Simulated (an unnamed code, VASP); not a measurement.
# SnO2: VASP beside the unnamed code, part 2 of 3

Aim: how closely do two programs agree when they are given the same cell, functional and k mesh? The cell is taken from a series of runs on this material, whose earlier steps may have relaxed, scaled, displaced or heated it; both programs get it as it stands.

VASP 6.6.1 and the unnamed code.

So far: Set-up; the unnamed code: zone-centre phonons, PBE, pair 1.

### Step 3. VASP: zone-centre phonons, PBE, pair 1

Level of this step: PBE; plane waves and PAW (Sn_d, O) (VASP).

The same cell, functional and mesh now go to VASP, with its own data sets.

Lines of VASP's logs that name or quote its potential files are left out.

File INCAR:

```
SYSTEM = SnO2
PREC = Accurate
ENCUT = 600
EDIFF = 1E-08
NELM = 120
ISMEAR = 0
SIGMA = 0.01
LREAL = .FALSE.
ALGO = Normal
GGA = PE
NBANDS = 19
LORBIT = 11
LWAVE = .FALSE.
LCHARG = .FALSE.
ISIF = 2
IBRION = 8
LASPH = .TRUE.
GGA_COMPAT = .FALSE.
EFERMI = MIDGAP
NELMDL = -8
KPAR = 2
```

File POSCAR:

```
SnO2
1.0
    3.1014260212      0.0000000000      0.0000000000
   -1.5507130106      2.6321954479      0.0000000000
    0.0000000000      0.0000000000     28.7000000000
Sn O
1 2
Direct
    0.3321892266      0.6643784532      0.3484320557
    0.6672387200      0.3344774400      0.3914079072
    0.6672387200      0.3344774400      0.3054562042
```

File KPOINTS:

```
Automatic mesh
0
Gamma
12 12 1
0 0 0
```

Potentials, in the order of the species: Sn_d and O (PBE family, release 64).

On the command line:

```bash
$ mpirun -np 2 vasp_std
```

Numbers of over 12 decimals in the logs are rounded to 6 here.

What it wrote:

```text
[banner, memory and clock lines left out]
running    2 mpi-ranks, on    1 nodes
 distrk:  each k-point on    1 cores,    2 groups
 distr:  one band on    1 cores,    1 groups

 POSCAR found type information on POSCAR SnO
 POSCAR found :  2 types and       3 ions
 LDA part: xc-table for (Slater+PW92), standard interpolation
 POSCAR, INCAR and KPOINTS ok, starting setup
 FFT: planning ... GRIDC
 FFT: planning ... GRID_SOFT
 FFT: planning ... GRID
 WAVECAR not read
 entering main loop
       N       E                     dE             d eps       ncg     rms          rms(c)
DAV:   1     0.256450627529E+03    0.25645E+03   -0.12475E+04  1786   0.127E+03
DAV:   2     0.179084995659E+02   -0.23854E+03   -0.22704E+03  2245   0.288E+02
DAV:   3    -0.185367013911E+02   -0.36445E+02   -0.36043E+02  1963   0.136E+02
DAV:   4    -0.196507825966E+02   -0.11141E+01   -0.11133E+01  2336   0.290E+01
DAV:   5    -0.196699822668E+02   -0.19200E-01   -0.19199E-01  2200   0.374E+00
DAV:   6    -0.196708315961E+02   -0.84933E-03   -0.84932E-03  2228   0.779E-01
DAV:   7    -0.196708818872E+02   -0.50291E-04   -0.50291E-04  2460   0.159E-01
DAV:   8    -0.196708821350E+02   -0.24778E-06   -0.24778E-06  2261   0.110E-02    0.103E+01
DAV:   9    -0.167542577775E+02    0.29166E+01   -0.14783E+01  2579   0.661E+01    0.436E+00
DAV:  10    -0.167455845319E+02    0.86732E-02   -0.10329E+00  1761   0.788E+00    0.220E+00
DAV:  11    -0.167153950420E+02    0.30189E-01   -0.13810E-01  2280   0.307E+00    0.718E-01
DAV:  12    -0.167101296810E+02    0.52654E-02   -0.18001E-02  2668   0.189E+00    0.141E-01
DAV:  13    -0.167109224052E+02   -0.79272E-03   -0.26014E-03  2136   0.496E-01    0.512E-02
DAV:  14    -0.167110273526E+02   -0.10495E-03   -0.46740E-04  2728   0.276E-01    0.205E-02
[...]
DAV:  22    -0.167113770831E+02   -0.29791E-06   -0.15689E-08  1747   0.166E-03    0.973E-05
DAV:  23    -0.167113772564E+02   -0.17337E-06   -0.42981E-09  1697   0.540E-04    0.129E-04
DAV:  24    -0.167113773920E+02   -0.13556E-06   -0.14115E-09  1665   0.268E-04    0.504E-05
DAV:  25    -0.167113775287E+02   -0.13668E-06   -0.15838E-09  1590   0.273E-04    0.991E-05
DAV:  26    -0.167113775663E+02   -0.37637E-07   -0.47408E-10  1714   0.205E-04    0.137E-05
DAV:  27    -0.167113775807E+02   -0.14387E-07    0.50302E-11  1597   0.687E-05    0.631E-06
DAV:  28    -0.167113775937E+02   -0.13030E-07    0.33244E-11  1508   0.563E-05    0.415E-06
DAV:  29    -0.167113775963E+02   -0.26153E-08    0.95828E-11  1599   0.343E-05
   1 F= -.16711378E+02 E0= -.16711378E+02  d E =0.000000E+00
 Linear response reoptimize wavefunctions to high precision
DAV:   1    -0.167113775990E+02   -0.27089E-08    0.99577E-11  1414   0.299E-05
DAV:   2    -0.167113775991E+02   -0.50932E-10    0.10908E-10  1565   0.131E-05
 Linear response DOF=           6
 Linear response progress:
  Degree of freedom:   1/  6
       N       E                     dE             d eps       ncg     rms          rms(c)
RMM:   1    -0.197997123961E+00   -0.19800E+00    0.18972E+00  3552   0.180E+01
RMM:   2    -0.204015626319E+00   -0.60185E-02   -0.17551E-02  5111   0.110E+00    0.942E-02
RMM:   3    -0.203735641328E+00    0.27998E-03   -0.14067E-03  5185   0.272E-01    0.522E-02
RMM:   4    -0.203337521683E+00    0.39812E-03   -0.14029E-04  5399   0.908E-02    0.271E-02
RMM:   5    -0.203125856399E+00    0.21167E-03   -0.30058E-05  5385   0.406E-02    0.614E-03
RMM:   6    -0.203125795880E+00    0.60518E-07   -0.39863E-06  5911   0.145E-02    0.285E-03
RMM:   7    -0.203136312874E+00   -0.10517E-04   -0.92310E-07  5729   0.546E-03    0.335E-04
RMM:   8    -0.203136290592E+00    0.22282E-07   -0.40613E-07  5848   0.221E-03    0.299E-04
RMM:   9    -0.203138377947E+00   -0.20874E-05   -0.43262E-07  5814   0.110E-03    0.218E-05
RMM:  10    -0.203138398395E+00   -0.20448E-07   -0.32893E-07  6124   0.591E-04    0.216E-05
RMM:  11    -0.203138463635E+00   -0.65240E-07   -0.23856E-07  6183   0.401E-04    0.118E-05
RMM:  12    -0.203138487852E+00   -0.24217E-07   -0.21563E-07  6038   0.320E-04    0.253E-06
RMM:  13    -0.203138497276E+00   -0.94241E-08   -0.20981E-07  6077   0.282E-04    0.132E-06
RMM:  14    -0.203138503160E+00   -0.58847E-08   -0.19391E-07  5262   0.264E-04    0.998E-07
RMM:  15    -0.203138510155E+00   -0.69952E-08   -0.18026E-07  4743   0.253E-04    0.386E-07
[...]
RMM:   4    -0.249462514295E+00    0.16657E-02   -0.14501E-03  3186   0.274E-01    0.471E-02
RMM:   5    -0.249280477695E+00    0.18204E-03   -0.99111E-05  3227   0.741E-02    0.239E-02
RMM:   6    -0.249121331229E+00    0.15915E-03   -0.55371E-05  3182   0.483E-02    0.120E-02
RMM:   7    -0.249161616452E+00   -0.40285E-04   -0.72309E-06  3178   0.162E-02    0.207E-03
RMM:   8    -0.249170023788E+00   -0.84073E-05   -0.32657E-06  3212   0.762E-03    0.154E-03
RMM:   9    -0.249168834936E+00    0.11889E-05   -0.33083E-06  3238   0.611E-03    0.926E-04
RMM:  10    -0.249173334560E+00   -0.44996E-05   -0.10056E-06  3160   0.269E-03    0.264E-04
RMM:  11    -0.249173398123E+00   -0.63563E-07   -0.55555E-07  3264   0.159E-03    0.213E-04
RMM:  12    -0.249172073192E+00    0.13249E-05   -0.41645E-07  3315   0.124E-03    0.143E-04
RMM:  13    -0.249172378592E+00   -0.30540E-06   -0.36199E-07  3419   0.632E-04    0.515E-05
[...]
RMM:   3    -0.355660111700E+00   -0.17769E-02   -0.13109E-03  5009   0.292E-01    0.941E-02
RMM:   4    -0.357251845468E+00   -0.15917E-02   -0.41111E-04  4786   0.158E-01    0.158E-02
RMM:   5    -0.357214346708E+00    0.37499E-04   -0.37871E-05  5405   0.440E-02    0.576E-03
RMM:   6    -0.357130506656E+00    0.83840E-04   -0.78669E-06  5542   0.182E-02    0.170E-03
RMM:   7    -0.357145019807E+00   -0.14513E-04   -0.13815E-06  5682   0.635E-03    0.816E-04
RMM:   8    -0.357141169999E+00    0.38498E-05   -0.44593E-07  5623   0.254E-03    0.139E-04
RMM:   9    -0.357141675330E+00   -0.50533E-06   -0.36630E-07  5821   0.110E-03    0.104E-04
RMM:  10    -0.357142273132E+00   -0.59780E-06   -0.34795E-07  5682   0.569E-04    0.280E-05
RMM:  11    -0.357142396919E+00   -0.12379E-06   -0.36058E-07  5879   0.330E-04    0.711E-06
RMM:  12    -0.357142528408E+00   -0.13149E-06   -0.91928E-07  5892   0.249E-04    0.529E-06
RMM:  13    -0.357142510681E+00    0.17728E-07   -0.66142E-07  5858   0.211E-04    0.109E-06
RMM:  14    -0.357142515056E+00   -0.43755E-08   -0.66762E-07  5129   0.194E-04    0.800E-07
RMM:  15    -0.357142511845E+00    0.32110E-08   -0.66599E-07  4166   0.188E-04    0.362E-07
RMM:  16    -0.357142511200E+00    0.64505E-09   -0.67248E-07  3927   0.185E-04    0.142E-07
RMM:  17    -0.357142512052E+00   -0.85226E-09   -0.62005E-07  3871   0.184E-04    0.250E-07
RMM:  18    -0.357142511852E+00    0.20070E-09   -0.72033E-07  3780   0.184E-04    0.113E-07
RMM:  19    -0.357142511949E+00   -0.97263E-10   -0.60465E-07  3787   0.183E-04    0.156E-07
RMM:  20    -0.357142511683E+00    0.26634E-09   -0.68376E-07  3760   0.183E-04    0.164E-07
RMM:  21    -0.357142511569E+00    0.11338E-09   -0.64214E-07  3704   0.183E-04    0.115E-07
RMM:  22    -0.357142511276E+00    0.29320E-09   -0.70043E-07  3695   0.183E-04    0.101E-07
RMM:  23    -0.357142510973E+00    0.30324E-09   -0.65800E-07  3755   0.183E-04    0.167E-07
RMM:  24    -0.357142510952E+00    0.21177E-10   -0.69830E-07  3743   0.183E-04    0.529E-08
 first order change of Fermi-energy  -0.97030E-04
 force on displaced ion       2 direction 1 :  -2.751  -0.004  -0.002
 Linear response progress:
  Degree of freedom:   5/  6
       N       E                     dE             d eps       ncg     rms          rms(c)
RMM:   1    -0.363913238323E+00   -0.36391E+00    0.24555E-01  3464   0.388E+00
RMM:   2    -0.353671417990E+00    0.10242E-01   -0.88559E-03  2731   0.108E+00    0.168E-01
RMM:   3    -0.355465036566E+00   -0.17936E-02   -0.12878E-03  2906   0.289E-01    0.924E-02
RMM:   4    -0.357067257046E+00   -0.16022E-02   -0.39827E-04  2820   0.156E-01    0.167E-02
RMM:   5    -0.357056828483E+00    0.10429E-04   -0.38594E-05  3231   0.441E-02    0.103E-02
RMM:   6    -0.356968610240E+00    0.88218E-04   -0.91597E-06  3204   0.213E-02    0.287E-03
RMM:   7    -0.356958361379E+00    0.10249E-04   -0.19421E-06  3261   0.733E-03    0.126E-03
RMM:   8    -0.356971281581E+00   -0.12920E-04   -0.96045E-07  3179   0.353E-03    0.299E-04
RMM:   9    -0.356966736382E+00    0.45452E-05   -0.73401E-07  3305   0.148E-03    0.865E-05
RMM:  10    -0.356967323469E+00   -0.58709E-06   -0.13709E-06  3346   0.730E-04    0.365E-05
RMM:  11    -0.356967408384E+00   -0.84916E-07    0.27986E-07  3472   0.459E-04    0.134E-05
RMM:  12    -0.356967684724E+00   -0.27634E-06   -0.43982E-07  3327   0.351E-04    0.834E-06
RMM:  13    -0.356967641130E+00    0.43594E-07   -0.10206E-06  3459   0.307E-04    0.150E-06
RMM:  14    -0.356967648387E+00   -0.72575E-08   -0.24792E-07  3318   0.286E-04    0.123E-06
RMM:  15    -0.356967646104E+00    0.22837E-08   -0.15956E-07  2778   0.277E-04    0.184E-06
RMM:  16    -0.356967631360E+00    0.14744E-07   -0.16419E-06  2763   0.274E-04    0.538E-07
RMM:  17    -0.356967632046E+00   -0.68652E-09   -0.40616E-07  2462   0.273E-04    0.613E-07
RMM:  18    -0.356967630616E+00    0.14301E-08   -0.13828E-06  2278   0.272E-04    0.898E-07
RMM:  19    -0.356967634799E+00   -0.41826E-08    0.11798E-08  2615   0.272E-04    0.414E-07
 first order change of Fermi-energy   0.33941E-01
 force on displaced ion       2 direction 2 :   0.000  -3.041  -0.218
 Linear response progress:
  Degree of freedom:   6/  6
       N       E                     dE             d eps       ncg     rms          rms(c)
RMM:   1    -0.412366565625E+00   -0.41237E+00    0.23388E-01  3299   0.417E+00
RMM:   2    -0.401127537453E+00    0.11239E-01   -0.13903E-02  2913   0.877E-01    0.208E-01
RMM:   3    -0.401519473795E+00   -0.39194E-03   -0.23164E-03  3021   0.330E-01    0.841E-02
RMM:   4    -0.401940378568E+00   -0.42090E-03   -0.24571E-04  3049   0.124E-01    0.632E-02
RMM:   5    -0.402258790402E+00   -0.31841E-03   -0.21273E-04  3200   0.985E-02    0.230E-02
RMM:   6    -0.402394712746E+00   -0.13592E-03   -0.24676E-05  3276   0.323E-02    0.798E-03
RMM:   7    -0.402297200870E+00    0.97512E-04   -0.38549E-06  3012   0.149E-02    0.158E-03
RMM:   8    -0.402297517620E+00   -0.31675E-06   -0.87549E-07  3064   0.496E-03    0.113E-03
RMM:   9    -0.402279014008E+00    0.18504E-04   -0.14630E-06  3072   0.456E-03    0.503E-04
RMM:  10    -0.402270343700E+00    0.86703E-05   -0.86465E-07  3201   0.256E-03    0.251E-04
RMM:  11    -0.402263345703E+00    0.69980E-05   -0.48900E-07  3296   0.138E-03    0.168E-04
RMM:  12    -0.402261574257E+00    0.17714E-05   -0.12927E-06  3160   0.936E-04    0.664E-05
RMM:  13    -0.402260590957E+00    0.98330E-06   -0.68758E-07  3341   0.638E-04    0.499E-05
RMM:  14    -0.402259773224E+00    0.81773E-06   -0.79086E-07  3159   0.507E-04    0.269E-05
[...]
RMM:  27    -0.402259009521E+00   -0.35351E-10   -0.16264E-07  2821   0.214E-04    0.319E-07
RMM:  28    -0.402259008398E+00    0.11227E-08   -0.70341E-07  2736   0.214E-04    0.163E-07
RMM:  29    -0.402259008355E+00    0.42510E-10   -0.37221E-07  2407   0.213E-04    0.140E-07
RMM:  30    -0.402259008290E+00    0.65770E-10   -0.59655E-07  2304   0.213E-04    0.225E-07
RMM:  31    -0.402259008257E+00    0.32347E-10   -0.47482E-07  2303   0.213E-04    0.105E-07
RMM:  32    -0.402259008192E+00    0.65549E-10   -0.64035E-07  2300   0.213E-04    0.231E-07
RMM:  33    -0.402259008543E+00   -0.35129E-09   -0.30272E-07  2351   0.213E-04    0.285E-07
RMM:  34    -0.402259008307E+00    0.23582E-09   -0.67162E-07  2340   0.213E-04    0.735E-08
 first order change of Fermi-energy  -0.90289E+00
 force on displaced ion       2 direction 3 :   0.000  -0.232 -17.823
 Linear response finished
```

Parts of OUTCAR (step 3):

```text
ion  position               nearest neighbor table
   1  0.332  0.664  0.348-   2 2.15   3 2.15   2 2.16   2 2.16   3 2.16   3 2.16
   2  0.667  0.334  0.391-   1 2.15   1 2.16   1 2.16
   3  0.667  0.334  0.305-   1 2.15   1 2.16   1 2.16

  LATTYP: Found a base centered orthorhombic cell.
 ALAT       =     3.1014260212
 B/A-ratio  =     1.6974097914
 C/A-ratio  =     9.2538077013

 Subroutine GETGRP returns: Found  4 space group operations
 (whereof  2 operations were pure point group operations)

The static configuration has the point symmetry C_1h.
 The point group associated with its full space group is C_2v.

 Found     43 irreducible k-points:

   k-points           NKPTS =     43   k-points in BZ     NKDIM =     43   number of bands    NBANDS=     19

   dimension x,y,z NGX =    28 NGY =   24 NGZ =  240
   dimension x,y,z NGXF=    56 NGYF=   48 NGZF=  480

   ENCUT  =  600.0 eV  44.10 Ry    6.64 a.u.   6.19  6.10 57.32*2*pi/ulx,y,z

   NELECT =      26.0000    total number of electrons

 k-points in reciprocal lattice and weights: Automatic mesh
   0.00000000  0.00000000  0.00000000       0.007
   0.08333333 -0.00000000  0.00000000       0.028
   0.16666667  0.00000000  0.00000000       0.028
   0.25000000  0.00000000  0.00000000       0.028
   0.33333333 -0.00000000  0.00000000       0.028
   0.41666667  0.00000000  0.00000000       0.028
   0.50000000  0.00000000  0.00000000       0.014
   0.00000000  0.08333333  0.00000000       0.014
   0.08333333  0.08333333  0.00000000       0.028
[...]
0.16666667  0.41666667  0.00000000       0.014
   0.00000000  0.50000000  0.00000000       0.007

 average (electrostatic) potential at core
       1-112.3544       2 -80.2953       3 -80.2953

  Total        0.7125403      1.7883339      0.1023834      0.0000000      0.0000000      0.0000000
  in kB        4.8725753     12.2291913      0.7001300      0.0000000      0.0000000      0.0000000
  external PRESSURE =       5.9339655 kB  Pullay stress =       0.0000000 kB

  energy-cutoff  :      600.00
  volume of cell :      234.29
      direct lattice vectors                 reciprocal lattice vectors
     3.101426021  0.000000000  0.000000000     0.322432324  0.189955499  0.000000000
    -1.550713011  2.632195448  0.000000000     0.000000000  0.379910998  0.000000000
     0.000000000  0.000000000 28.700000000     0.000000000  0.000000000  0.034843206

 POSITION                                       TOTAL-FORCE (eV/Angst)
 -----------------------------------------------------------------------------------
      0.00000      1.74877     10.00000         0.000000     -0.006682      0.000000
      1.55071      0.88041     11.23341        -0.000000      0.003341      0.073871
      1.55071      0.88041      8.76659        -0.000000      0.003341     -0.073871
 -----------------------------------------------------------------------------------
    total drift:                                0.000039     -0.000785     -0.000049

 Eigenvectors and eigenvalues of the dynamical matrix
 ----------------------------------------------------

   1 f  =   18.666814 THz   117.287054 2PiTHz  622.657905 cm-1    77.199706 meV
             X         Y         Z           dx          dy          dz
      0.000000  1.748774 10.000000     0.000000    0.007185   -0.000000
      1.550713  0.880410 11.233407    -0.000000   -0.009731   -0.707022
      1.550713  0.880410  8.766593    -0.000000   -0.009731    0.707022

   2 f  =   15.779769 THz    99.147212 2PiTHz  526.356434 cm-1    65.259851 meV
             X         Y         Z           dx          dy          dz
      0.000000  1.748774 10.000000     0.000000   -0.000000    0.460673
      1.550713  0.880410 11.233407    -0.000000   -0.011731   -0.627497
      1.550713  0.880410  8.766593    -0.000000    0.011731   -0.627497

   3 f  =   10.328084 THz    64.893265 2PiTHz  344.507795 cm-1    42.713504 meV
             X         Y         Z           dx          dy          dz
      0.000000  1.748774 10.000000    -0.000000   -0.460168   -0.000000
      1.550713  0.880410 11.233407     0.000000    0.627696   -0.010977
      1.550713  0.880410  8.766593     0.000000    0.627696    0.010977

   4 f  =   10.173705 THz    63.923272 2PiTHz  339.358263 cm-1    42.075043 meV
             X         Y         Z           dx          dy          dz
      0.000000  1.748774 10.000000    -0.461176    0.000000   -0.000000
      1.550713  0.880410 11.233407     0.627422   -0.000000    0.000000
      1.550713  0.880410  8.766593     0.627422   -0.000000   -0.000000

   5 f  =    2.950491 THz    18.538484 2PiTHz   98.417798 cm-1    12.202246 meV
             X         Y         Z           dx          dy          dz
      0.000000  1.748774 10.000000     0.000000   -0.000000   -0.009882
      1.550713  0.880410 11.233407    -0.000000   -0.707007    0.009590
      1.550713  0.880410  8.766593     0.000000    0.707007    0.009590

   6 f  =    1.599414 THz    10.049417 2PiTHz   53.350720 cm-1     6.614643 meV
             X         Y         Z           dx          dy          dz
      0.000000  1.748774 10.000000     0.000000   -0.000000   -0.000000
      1.550713  0.880410 11.233407    -0.707107    0.000000   -0.000000
      1.550713  0.880410  8.766593     0.707107   -0.000000   -0.000000

   7 f/i=    0.004410 THz     0.027712 2PiTHz    0.147118 cm-1     0.018240 meV
             X         Y         Z           dx          dy          dz
      0.000000  1.748774 10.000000     0.887309   -0.000000   -0.000000
      1.550713  0.880410 11.233407     0.326100   -0.000000   -0.000000
      1.550713  0.880410  8.766593     0.326100   -0.000000   -0.000000

   8 f/i=    0.006640 THz     0.041720 2PiTHz    0.221487 cm-1     0.027461 meV
             X         Y         Z           dx          dy          dz
      0.000000  1.748774 10.000000     0.000000    0.887803   -0.000000
      1.550713  0.880410 11.233407     0.000000    0.325427    0.000032
      1.550713  0.880410  8.766593     0.000000    0.325427   -0.000032

   9 f/i=    0.007501 THz     0.047130 2PiTHz    0.250204 cm-1     0.031021 meV
             X         Y         Z           dx          dy          dz
      0.000000  1.748774 10.000000    -0.000000   -0.000000   -0.887515
      1.550713  0.880410 11.233407    -0.000000    0.001783   -0.325815
      1.550713  0.880410  8.766593    -0.000000   -0.001783   -0.325815

 ELASTIC MODULI CONTR FROM IONIC RELAXATION (kBar)
 Direction    XX          YY          ZZ          XY          YZ          ZX
 --------------------------------------------------------------------------------
 XX         -18.6459      3.6862    -64.5566      0.0000     -0.0000     -0.0000
 YY           3.6862    -28.5760    -70.5188      0.0000      0.0000     -0.0000
 ZZ         -64.5566    -70.5188   -472.5766      0.0000      0.0000     -0.0000
 XY           0.0000      0.0000      0.0000    -10.5994      0.0000     -0.0000
 YZ          -0.0000      0.0000      0.0000      0.0000    -67.0572     -0.0000
 ZX          -0.0000     -0.0000     -0.0000     -0.0000     -0.0000    -10.1708
 --------------------------------------------------------------------------------
```

Energies printed during the response cycles are not total energies of the cell.

### Step 4. Differences

Known differences besides the potentials themselves: fixed occupations in the unnamed code, narrow Gaussian smearing in VASP; the unnamed code cuts the interaction across the vacuum, VASP repeats the sheet without a dipole correction; the cutoff is 420 eV in the unnamed code and 600 eV in VASP. Total energies have different zeros and are not compared.

The two programs side by side:

| quantity | unnamed code | VASP | difference |
| --- | --- | --- | --- |
| optical mode 1 (cm⁻¹) | 28.2 | 53.4 | -25.2 |
| optical mode 2 (cm⁻¹) | 84.4 | 98.4 | -14.20 % |
| optical mode 3 (cm⁻¹) | 334.7 | 339.4 | -1.37 % |
| optical mode 4 (cm⁻¹) | 339.9 | 344.5 | -1.32 % |
| optical mode 5 (cm⁻¹) | 527.7 | 526.4 | +0.25 % |
| optical mode 6 (cm⁻¹) | 622.1 | 622.7 | -0.09 % |

Modes are paired by rising frequency, not by their patterns, so a pair may set unlike modes beside each other; they are those without the splitting of longitudinal modes. Where the cell holds vacuum, a pressure given here is an average over it and none of the material.

(Part 2 of 3 ends here.)

[Lines on the potential files, build, host, timing and source positions are cut from VASP's logs without a mark.]

[Logs are printed without paths, hosts, clocks, repeated set-up lines and the standing remarks that a program may print on its own settings, such as how far it seeks lower states.]

[Hosts, paths, dates, database ids (printed as entryN), source tags and the programs' standing remarks are cut or masked in the printed files.]

[VASP runs that did not converge can be left out without a line of their own.]
